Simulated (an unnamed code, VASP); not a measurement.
# W2C: VASP beside the unnamed code, part 2 of 2

Wanted: the spread between two codes on one cell, functional and k mesh. The cell is taken from a series of runs on this material, whose earlier steps may have relaxed, scaled, displaced or heated it; both programs get it as it stands.

VASP 6.6.1 and the unnamed code.

So far: Set-up; the unnamed code: zone-centre phonons, PBE.

## (3) VASP: zone-centre phonons, PBE

Level of this step: PBE; plane waves and PAW (C, W) (VASP).

The same cell, functional, mesh and smearing now go to VASP, with its own data sets.

Lines of VASP's logs that name or quote its potential files are left out.

Input file INCAR:

```
SYSTEM = W2C
PREC = Accurate
ENCUT = 600
EDIFF = 1E-08
NELM = 120
ISMEAR = 1
SIGMA = 0.2
LREAL = .FALSE.
ALGO = Normal
GGA = PE
NBANDS = 14
LASPH = .TRUE.
LORBIT = 11
LWAVE = .FALSE.
LCHARG = .FALSE.
ISIF = 2
IBRION = 8
GGA_COMPAT = .FALSE.
NELMDL = -8
KPAR = 2
```

Input file POSCAR:

```
W2C
1.0
    2.8739283236      0.0000000000      0.0000000000
   -1.4369641618      2.5884507345      0.0000000000
    0.0000000000      0.0000000000     28.6000000000
C W
1 2
Direct
    0.0000000000      0.0000000000      0.3496503497
    0.3262808402      0.6525616804      0.3939772525
    0.6737191598      0.3474383196      0.3053234469
```

Input file KPOINTS:

```
Automatic mesh
0
Gamma
18 18 1
0 0 0
```

PAW data sets: C and W (PBE family, release 64).

Started as:

```console
$ mpirun -np 2 vasp_std
```

Numbers of over 12 decimals in the logs are rounded to 6 here.

Output:

```text
[banner, memory and clock lines left out]
running    2 mpi-ranks, on    1 nodes
 distrk:  each k-point on    1 cores,    2 groups
 distr:  one band on    1 cores,    1 groups

 POSCAR found type information on POSCAR C W
 POSCAR found :  2 types and       3 ions
 LDA part: xc-table for (Slater+PW92), standard interpolation
 POSCAR, INCAR and KPOINTS ok, starting setup
 FFT: planning ... GRIDC
 FFT: planning ... GRID_SOFT
 FFT: planning ... GRID
 WAVECAR not read
 entering main loop
       N       E                     dE             d eps       ncg     rms          rms(c)
DAV:   1     0.106209403712E+03    0.10621E+03   -0.55072E+03  2548   0.911E+02
DAV:   2    -0.225517947529E+02   -0.12876E+03   -0.12240E+03  4544   0.179E+02
DAV:   3    -0.362284050083E+02   -0.13677E+02   -0.13264E+02  3520   0.683E+01
DAV:   4    -0.367252018682E+02   -0.49680E+00   -0.48649E+00  3714   0.150E+01
DAV:   5    -0.367403975871E+02   -0.15196E-01   -0.15173E-01  3688   0.224E+00
DAV:   6    -0.367409693696E+02   -0.57178E-03   -0.57167E-03  3996   0.374E-01
DAV:   7    -0.367409738176E+02   -0.44481E-05   -0.44479E-05  3704   0.341E-02
DAV:   8    -0.367409739508E+02   -0.13315E-06   -0.13309E-06  4022   0.390E-03    0.365E+01
DAV:   9    -0.323436152253E+02    0.43974E+01   -0.19391E+01  3298   0.263E+01    0.129E+01
DAV:  10    -0.321153951173E+02    0.22822E+00   -0.17029E+00  2878   0.953E+00    0.623E+00
DAV:  11    -0.320789085914E+02    0.36487E-01   -0.20502E-01  3514   0.320E+00    0.716E-01
DAV:  12    -0.320709649579E+02    0.79436E-02   -0.28708E-02  3522   0.102E+00    0.240E-01
DAV:  13    -0.320701596109E+02    0.80535E-03   -0.43275E-03  3484   0.449E-01    0.954E-02
DAV:  14    -0.320700992486E+02    0.60362E-04   -0.15274E-04  3598   0.100E-01    0.570E-02
[...]
DAV:  21    -0.320703492788E+02   -0.92640E-05   -0.65152E-07  3340   0.260E-03    0.695E-04
DAV:  22    -0.320703552125E+02   -0.59337E-05   -0.17916E-07  3190   0.116E-03    0.812E-04
DAV:  23    -0.320703581687E+02   -0.29562E-05   -0.84372E-08  2916   0.700E-04    0.181E-04
DAV:  24    -0.320703591647E+02   -0.99600E-06   -0.24112E-08  3044   0.451E-04    0.101E-04
DAV:  25    -0.320703594238E+02   -0.25913E-06   -0.30098E-09  2628   0.211E-04    0.908E-05
DAV:  26    -0.320703595551E+02   -0.13129E-06   -0.23721E-09  2460   0.128E-04    0.184E-05
DAV:  27    -0.320703595971E+02   -0.41921E-07   -0.77985E-10  2342   0.820E-05    0.104E-05
DAV:  28    -0.320703596052E+02   -0.81284E-08   -0.17947E-10  2306   0.409E-05
   1 F= -.32070360E+02 E0= -.32071613E+02  d E =0.376015E-02
 Linear response reoptimize wavefunctions to high precision
DAV:   1    -0.320703596072E+02   -0.20345E-08   -0.44549E-11  2408   0.245E-05
DAV:   2    -0.320703596072E+02    0.12733E-10    0.11764E-11  2144   0.119E-05
 Linear response DOF=           6
 Linear response progress:
  Degree of freedom:   1/  6
       N       E                     dE             d eps       ncg     rms          rms(c)
RMM:   1    -0.118765951219E+00   -0.11877E+00    0.81258E-02  6266   0.205E+00
RMM:   2    -0.117525525775E+00    0.12404E-02   -0.46919E-03  4082   0.539E-01    0.263E-01
RMM:   3    -0.117861430941E+00   -0.33591E-03   -0.75597E-04  4022   0.175E-01    0.142E-01
RMM:   4    -0.118917134168E+00   -0.10557E-02   -0.72003E-04  3928   0.152E-01    0.220E-02
RMM:   5    -0.118753458465E+00    0.16368E-03   -0.31644E-05  4170   0.404E-02    0.239E-03
RMM:   6    -0.118773947165E+00   -0.20489E-04   -0.13078E-06  4578   0.794E-03    0.113E-03
RMM:   7    -0.118759569149E+00    0.14378E-04    0.34397E-07  4171   0.289E-03    0.456E-04
RMM:   8    -0.118765833169E+00   -0.62640E-05    0.17581E-07  4298   0.109E-03    0.984E-05
RMM:   9    -0.118765101717E+00    0.73145E-06    0.92117E-08  4576   0.322E-04    0.143E-05
RMM:  10    -0.118765120714E+00   -0.18996E-07    0.31409E-08  4779   0.914E-05    0.679E-06
RMM:  11    -0.118765110917E+00    0.97972E-08    0.20224E-08  4610   0.416E-05    0.319E-06
 first order change of Fermi-energy   0.68909E-03
 force on displaced ion       1 direction 1 : -16.280   0.000   0.000
 Linear response progress:
  Degree of freedom:   2/  6
       N       E                     dE             d eps       ncg     rms          rms(c)
RMM:   1    -0.118421801145E+00   -0.11842E+00    0.10102E-01  6305   0.209E+00
RMM:   2    -0.118148073463E+00    0.27373E-03   -0.51699E-03  4095   0.566E-01    0.276E-01
RMM:   3    -0.118434681296E+00   -0.28661E-03   -0.91786E-04  4016   0.186E-01    0.149E-01
RMM:   4    -0.119533164875E+00   -0.10985E-02   -0.86196E-04  4053   0.164E-01    0.468E-02
RMM:   5    -0.119451210099E+00    0.81955E-04   -0.81975E-05  4208   0.509E-02    0.222E-02
RMM:   6    -0.119297754189E+00    0.15346E-03   -0.17198E-05  3921   0.252E-02    0.307E-03
RMM:   7    -0.119307800376E+00   -0.10046E-04   -0.68852E-07  4472   0.542E-03    0.752E-04
RMM:   8    -0.119305066633E+00    0.27337E-05   -0.56560E-08  4344   0.133E-03    0.162E-04
RMM:   9    -0.119306113643E+00   -0.10470E-05    0.24353E-08  4645   0.368E-04    0.953E-05
RMM:  10    -0.119306331980E+00   -0.21834E-06    0.10281E-08  4461   0.130E-04    0.274E-05
RMM:  11    -0.119306454959E+00   -0.12298E-06    0.42011E-09  4724   0.598E-05    0.615E-06
RMM:  12    -0.119306432989E+00    0.21970E-07   -0.85828E-09  4835   0.323E-05    0.349E-06
RMM:  13    -0.119306446142E+00   -0.13153E-07    0.20850E-09  4494   0.297E-05    0.204E-06
RMM:  14    -0.119306439089E+00    0.70527E-08   -0.19788E-09  4449   0.251E-05    0.146E-06
 first order change of Fermi-energy   0.17920E-02
 force on displaced ion       1 direction 2 :  -0.000 -16.714   0.574
 Linear response progress:
  Degree of freedom:   3/  6
       N       E                     dE             d eps       ncg     rms          rms(c)
RMM:   1    -0.140624280928E+00   -0.14062E+00    0.18785E-01  6241   0.223E+00
RMM:   2    -0.144345101592E+00   -0.37208E-02   -0.51328E-03  4119   0.571E-01    0.593E-01
RMM:   3    -0.145008094284E+00   -0.66299E-03   -0.26976E-03  4170   0.294E-01    0.446E-01
RMM:   4    -0.148426658022E+00   -0.34186E-02   -0.53017E-03  4887   0.322E-01    0.266E-01
RMM:   5    -0.145209851812E+00    0.32168E-02   -0.25034E-03  4361   0.246E-01    0.260E-02
RMM:   6    -0.144997057414E+00    0.21279E-03   -0.97860E-05  4205   0.540E-02    0.118E-02
RMM:   7    -0.144983560699E+00    0.13497E-04   -0.52673E-06  4587   0.116E-02    0.330E-03
RMM:   8    -0.144969547051E+00    0.14014E-04   -0.37246E-07  4415   0.304E-03    0.113E-03
RMM:   9    -0.144968389369E+00    0.11577E-05    0.12432E-07  4586   0.854E-04    0.238E-04
RMM:  10    -0.144968895473E+00   -0.50610E-06   -0.59145E-08  4426   0.325E-04    0.826E-05
RMM:  11    -0.144969041818E+00   -0.14635E-06    0.73997E-10  4571   0.155E-04    0.370E-05
RMM:  12    -0.144968889157E+00    0.15266E-06    0.20831E-08  4572   0.114E-04    0.165E-05
RMM:  13    -0.144968862933E+00    0.26224E-07   -0.14727E-08  4645   0.113E-04    0.204E-05
RMM:  14    -0.144968944158E+00   -0.81225E-07   -0.53590E-09  4594   0.584E-05    0.574E-06
RMM:  15    -0.144968929288E+00    0.14869E-07   -0.77506E-09  4618   0.472E-05    0.256E-06
RMM:  16    -0.144968928288E+00    0.10006E-08    0.25283E-09  4522   0.284E-05    0.186E-06
 first order change of Fermi-energy   0.78475E-03
 force on displaced ion       1 direction 3 :  -0.000   0.574 -21.422
 Linear response progress:
  Degree of freedom:   4/  6
       N       E                     dE             d eps       ncg     rms          rms(c)
RMM:   1    -0.110779060783E+00   -0.11078E+00   -0.99129E-02  8154   0.195E+00
RMM:   2    -0.108564342180E+00    0.22147E-02   -0.34721E-03  7048   0.372E-01    0.203E-01
RMM:   3    -0.107583610426E+00    0.98073E-03   -0.53917E-04  7414   0.130E-01    0.122E-01
RMM:   4    -0.107037991297E+00    0.54562E-03   -0.57888E-04  7280   0.144E-01    0.181E-02
RMM:   5    -0.107062240578E+00   -0.24249E-04   -0.14667E-05  8197   0.201E-02    0.470E-03
RMM:   6    -0.107063680574E+00   -0.14400E-05   -0.20586E-06  7969   0.646E-03    0.304E-03
RMM:   7    -0.107063821437E+00   -0.14086E-06   -0.33322E-07  7693   0.281E-03    0.715E-04
RMM:   8    -0.107061331679E+00    0.24898E-05   -0.45924E-08  8050   0.929E-04    0.136E-04
RMM:   9    -0.107060884338E+00    0.44734E-06   -0.26094E-09  8521   0.266E-04    0.561E-05
RMM:  10    -0.107060798689E+00    0.85648E-07   -0.11256E-08  8031   0.116E-04    0.219E-05
RMM:  11    -0.107060816601E+00   -0.17911E-07   -0.96613E-09  8438   0.461E-05    0.757E-06
RMM:  12    -0.107060828303E+00   -0.11702E-07   -0.65154E-09  8131   0.295E-05    0.163E-06
RMM:  13    -0.107060833506E+00   -0.52031E-08   -0.45664E-09  8432   0.204E-05    0.662E-07
 first order change of Fermi-energy  -0.97111E-03
 force on displaced ion       2 direction 1 :  -7.433   0.022  -0.001
 Linear response progress:
  Degree of freedom:   5/  6
       N       E                     dE             d eps       ncg     rms          rms(c)
RMM:   1    -0.111022070108E+00   -0.11102E+00   -0.99404E-02  4497   0.193E+00
RMM:   2    -0.108828049493E+00    0.21940E-02   -0.35672E-03  3919   0.377E-01    0.207E-01
RMM:   3    -0.107935546285E+00    0.89250E-03   -0.50656E-04  4124   0.126E-01    0.125E-01
RMM:   4    -0.107471615171E+00    0.46393E-03   -0.53855E-04  4069   0.139E-01    0.256E-02
RMM:   5    -0.107469778083E+00    0.18371E-05   -0.38343E-05  4427   0.309E-02    0.176E-02
RMM:   6    -0.107479964800E+00   -0.10187E-04   -0.63561E-06  4215   0.136E-02    0.262E-03
RMM:   7    -0.107482047868E+00   -0.20831E-05   -0.47803E-07  4565   0.325E-03    0.740E-04
RMM:   8    -0.107480330910E+00    0.17170E-05   -0.35119E-08  4412   0.868E-04    0.257E-04
RMM:   9    -0.107479506148E+00    0.82476E-06   -0.84709E-09  4516   0.320E-04    0.800E-05
RMM:  10    -0.107479165425E+00    0.34072E-06    0.11111E-09  4543   0.141E-04    0.291E-05
RMM:  11    -0.107479180352E+00   -0.14928E-07    0.15654E-08  4554   0.773E-05    0.129E-05
RMM:  12    -0.107479172373E+00    0.79794E-08    0.14014E-08  4600   0.577E-05    0.799E-06
 first order change of Fermi-energy  -0.22262E+00
 force on displaced ion       2 direction 2 :  -0.000  -7.041  -0.606
 Linear response progress:
  Degree of freedom:   6/  6
       N       E                     dE             d eps       ncg     rms          rms(c)
RMM:   1    -0.159541773717E+00   -0.15954E+00   -0.10414E-01  4466   0.193E+00
RMM:   2    -0.156561809045E+00    0.29800E-02   -0.41893E-03  3975   0.405E-01    0.528E-01
RMM:   3    -0.156251721571E+00    0.31009E-03   -0.69869E-04  4278   0.142E-01    0.298E-01
RMM:   4    -0.156705234639E+00   -0.45351E-03   -0.69860E-04  4551   0.153E-01    0.134E-01
RMM:   5    -0.156302565046E+00    0.40267E-03   -0.35991E-04  4370   0.904E-02    0.411E-02
RMM:   6    -0.156303626309E+00   -0.10613E-05   -0.19489E-05  4063   0.246E-02    0.843E-03
RMM:   7    -0.156275444362E+00    0.28182E-04   -0.32636E-06  4287   0.120E-02    0.230E-03
RMM:   8    -0.156275626978E+00   -0.18262E-06   -0.16071E-07  4533   0.207E-03    0.125E-03
RMM:   9    -0.156275624696E+00    0.22813E-08   -0.46030E-08  4333   0.115E-03    0.277E-04
 first order change of Fermi-energy  -0.38701E+00
 force on displaced ion       2 direction 3 :  -0.000  -0.595 -12.117
 Linear response finished
```

OUTCAR, selected parts (step 3):

```text
ion  position               nearest neighbor table
   1  0.000  0.000  0.350-   2 2.11   3 2.11   2 2.12   3 2.12   3 2.12   2 2.12
   2  0.326  0.653  0.394-   1 2.11   1 2.12   1 2.12   3 3.02   3 3.02   3 3.11
   3  0.674  0.347  0.305-   1 2.11   1 2.12   1 2.12   2 3.02   2 3.02   2 3.11

  LATTYP: Found a base centered orthorhombic cell.
 ALAT       =     2.8739283236
 B/A-ratio  =     1.8013328400
 C/A-ratio  =     9.9515355916

 Subroutine GETGRP returns: Found  4 space group operations
 (whereof  2 operations were pure point group operations)

The static configuration has the point symmetry C_1h.
 The point group associated with its full space group is C_2h.

 Found     91 irreducible k-points:

   k-points           NKPTS =     91   k-points in BZ     NKDIM =     91   number of bands    NBANDS=     14

   dimension x,y,z NGX =    24 NGY =   24 NGZ =  240
   dimension x,y,z NGXF=    48 NGYF=   48 NGZF=  480

   ENCUT  =  600.0 eV  44.10 Ry    6.64 a.u.   5.74  5.91 57.12*2*pi/ulx,y,z

   NELECT =      16.0000    total number of electrons

 k-points in reciprocal lattice and weights: Automatic mesh
   0.00000000  0.00000000  0.00000000       0.003
   0.05555556 -0.00000000  0.00000000       0.012
   0.11111111 -0.00000000  0.00000000       0.012
   0.16666667 -0.00000000  0.00000000       0.012
   0.22222222  0.00000000  0.00000000       0.012
   0.27777778 -0.00000000  0.00000000       0.012
   0.33333333 -0.00000000  0.00000000       0.012
   0.38888889 -0.00000000  0.00000000       0.012
   0.44444444  0.00000000  0.00000000       0.012
[...]
0.11111111  0.44444444  0.00000000       0.006
   0.00000000  0.50000000  0.00000000       0.003

 average (electrostatic) potential at core
       1 -58.5119       2 -48.8721       3 -48.8721

  Total        0.0780320     -2.9425613     -0.1085095      0.0000000     -0.0100067      0.0000000
  in kB        0.5876268    -22.1592080     -0.8171399      0.0000000     -0.0753563      0.0000000
  external PRESSURE =      -7.4629070 kB  Pullay stress =       0.0000000 kB

  energy-cutoff  :      600.00
  volume of cell :      212.76
      direct lattice vectors                 reciprocal lattice vectors
     2.873928324  0.000000000  0.000000000     0.347955790  0.193165739  0.000000000
    -1.436964162  2.588450734  0.000000000     0.000000000  0.386331479  0.000000000
     0.000000000  0.000000000 28.600000000     0.000000000  0.000000000  0.034965035

 POSITION                                       TOTAL-FORCE (eV/Angst)
 -----------------------------------------------------------------------------------
      0.00000      0.00000     10.00000         0.000000     -0.000000      0.000000
      0.00000      1.68912     11.26775         0.000000     -0.003850     -0.033550
      1.43696      0.89933      8.73225         0.000000      0.003850      0.033550
 -----------------------------------------------------------------------------------
    total drift:                               -0.000000     -0.000001     -0.000002

 Eigenvectors and eigenvalues of the dynamical matrix
 ----------------------------------------------------

   1 f  =   21.250466 THz   133.520616 2PiTHz  708.839248 cm-1    87.884826 meV
             X         Y         Z           dx          dy          dz
      0.000000  0.000000 10.000000     0.000000   -0.117435    0.977027
      0.000000  1.689124 11.267749    -0.000000    0.014969   -0.124860
      1.436964  0.899327  8.732251    -0.000000    0.014969   -0.124860

   2 f  =   18.701454 THz   117.504701 2PiTHz  623.813360 cm-1    77.342965 meV
             X         Y         Z           dx          dy          dz
      0.000000  0.000000 10.000000     0.000000   -0.977026   -0.117434
      0.000000  1.689124 11.267749    -0.000000    0.124861    0.014974
      1.436964  0.899327  8.732251    -0.000000    0.124861    0.014974

   3 f  =   18.495403 THz   116.210047 2PiTHz  616.940252 cm-1    76.490808 meV
             X         Y         Z           dx          dy          dz
      0.000000  0.000000 10.000000     0.984061    0.000000    0.000000
      0.000000  1.689124 11.267749    -0.125746   -0.000000   -0.000000
      1.436964  0.899327  8.732251    -0.125746   -0.000000   -0.000000

   4 f  =    4.282856 THz    26.909975 2PiTHz  142.860686 cm-1    17.712460 meV
             X         Y         Z           dx          dy          dz
      0.000000  0.000000 10.000000    -0.000000    0.000000    0.000000
      0.000000  1.689124 11.267749     0.000000    0.128197    0.695389
      1.436964  0.899327  8.732251    -0.000000   -0.128197   -0.695389

   5 f  =    2.990757 THz    18.791479 2PiTHz   99.760906 cm-1    12.368770 meV
             X         Y         Z           dx          dy          dz
      0.000000  0.000000 10.000000     0.000000   -0.000000   -0.000000
      0.000000  1.689124 11.267749    -0.707107    0.000000   -0.000000
      1.436964  0.899327  8.732251     0.707107   -0.000000    0.000000

   6 f  =    2.692344 THz    16.916499 2PiTHz   89.806941 cm-1    11.134637 meV
             X         Y         Z           dx          dy          dz
      0.000000  0.000000 10.000000    -0.000000    0.000000    0.000000
      0.000000  1.689124 11.267749    -0.000000   -0.695389    0.128197
      1.436964  0.899327  8.732251     0.000000    0.695389   -0.128197

   7 f/i=    0.000413 THz     0.002595 2PiTHz    0.013779 cm-1     0.001708 meV
             X         Y         Z           dx          dy          dz
      0.000000  0.000000 10.000000     0.177832   -0.000000   -0.000000
      0.000000  1.689124 11.267749     0.695836   -0.000000   -0.000000
      1.436964  0.899327  8.732251     0.695836   -0.000000   -0.000000

   8 f/i=    0.000889 THz     0.005587 2PiTHz    0.029661 cm-1     0.003677 meV
             X         Y         Z           dx          dy          dz
      0.000000  0.000000 10.000000     0.000000    0.020414    0.176669
      0.000000  1.689124 11.267749     0.000000    0.080057    0.691214
      1.436964  0.899327  8.732251     0.000000    0.080057    0.691214

   9 f/i=    0.001175 THz     0.007386 2PiTHz    0.039210 cm-1     0.004861 meV
             X         Y         Z           dx          dy          dz
      0.000000  0.000000 10.000000     0.000000    0.176668   -0.020407
      0.000000  1.689124 11.267749     0.000000    0.691214   -0.080058
      1.436964  0.899327  8.732251     0.000000    0.691214   -0.080058

 ELASTIC MODULI CONTR FROM IONIC RELAXATION (kBar)
 Direction    XX          YY          ZZ          XY          YZ          ZX
 --------------------------------------------------------------------------------
 XX        -977.1068   -558.5691   -496.4310     -0.0000     43.4801      0.0000
 YY        -558.5691   -516.7438   -405.6300     -0.0000    -70.5342      0.0000
 ZZ        -496.4310   -405.6300   -327.4100     -0.0000    -36.7771      0.0000
 XY          -0.0000     -0.0000     -0.0000    -23.5316      0.0000     52.5911
 YZ          43.4801    -70.5342    -36.7771      0.0000    -48.0221     -0.0000
 ZX           0.0000      0.0000      0.0000     52.5911     -0.0000   -117.5366
 --------------------------------------------------------------------------------
```

The data set W keeps the semicore shell frozen, which is cheaper and a little less accurate.

## (4) Differences

Known differences besides the potentials themselves: the unnamed code cuts the interaction across the vacuum, VASP repeats the sheet without a dipole correction; the data sets hold 32 valence electrons in the unnamed code (on its PAW soft_1 files) and 16 in VASP; the cutoff is 420 eV in the unnamed code and 600 eV in VASP. Total energies have different zeros and are not compared.

Both answers:

```
             quantity  unnamed  VASP  difference
optical mode 1 (cm⁻¹)    87.1   89.8     -2.97 %
optical mode 2 (cm⁻¹)    98.2   99.8     -1.59 %
optical mode 3 (cm⁻¹)   141.3  142.9     -1.09 %
optical mode 4 (cm⁻¹)   606.2  616.9     -1.74 %
optical mode 5 (cm⁻¹)   611.2  623.8     -2.01 %
optical mode 6 (cm⁻¹)   695.3  708.8     -1.91 %
```

Modes are paired by rising frequency, not by their patterns, so a pair may set unlike modes beside each other; they are those without the splitting of longitudinal modes. Where the cell holds vacuum, a pressure given here is an average over it and none of the material.

## (5) Results

* r.m.s. difference of the optical zone-centre modes, each program's sorted by frequency (zone-centre phonons, PBE): 8.8 cm⁻¹
* difference in optical mode 1 (zone-centre phonons, PBE): -3.0 %

In words: The r.m.s. difference of the optical zone-centre modes, each program's sorted by frequency is 8.8 cm⁻¹ (zone-centre phonons, PBE). The data sets hold unlike numbers of valence electrons (32 in the unnamed code and 16 in VASP), so part of the differences may come from the potentials. Among the rows given in per cent, the largest difference of the zone-centre phonons, PBE pair is in optical mode 1, -3.0 %. Such differences can come from data sets, numerical settings and the points named under the comparisons, not from the functional's error against experiment.

[Lines on the potential files, build, host, timing and source positions are cut from VASP's logs without a mark.]

[Logs are printed without paths, hosts, clocks, repeated set-up lines and the standing remarks that a program may print on its own settings, such as how far it seeks lower states.]

[Hosts, paths, dates, database ids (printed as entryN), source tags and the programs' standing remarks are cut or masked in the printed files.]

[VASP runs that did not converge can be left out without a line of their own.]
